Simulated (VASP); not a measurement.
A cell of TlBr (CsCl type) near equilibrium:

```xyz
2
Lattice="4.0457 0.0000 0.0000 0.0000 4.0457 0.0000 0.0000 0.0000 4.0457" Properties=species:S:1:pos:R:3 pbc="T T T"
Tl     0.0000     0.0000     0.0000
Br     2.0229     2.0229     2.0229
```

Method: PBE GGA, VASP's PBE PAW potentials (set 64) (plane waves; VASP).

Unless said otherwise, spin-orbit coupling is left out, though it shifts the bands of the heavy elements here.

```json
[
 {"run": "as it is", "ΔE (meV/atom)": "0.0", "σxx": "0.08", "σyy": "0.08", "σzz": "0.08", "largest shear component, with its sign (GPa)": "0.00", "gap (eV)": "1.99"},
 {"run": "after one change", "ΔE (meV/atom)": "0.1", "σxx": "0.09", "σyy": "0.09", "σzz": "0.09", "largest shear component, with its sign (GPa)": "0.08", "gap (eV)": "1.98"}
]
```
Stress is in GPa, positive when the cell is compressed; gaps are those on the k-mesh, and 0.00 means metallic.

Task: Name the change that produced these shifts.
A) biaxial strain of +2.0 % in the xz plane
B) shear strain γ_xy = -1.5 %
C) isotropic strain of -1.5 %
D) isotropic strain of +2.0 %

Result: B, shear strain γ_xy = -1.5 %

The compound is TlBr in the CsCl type structure.
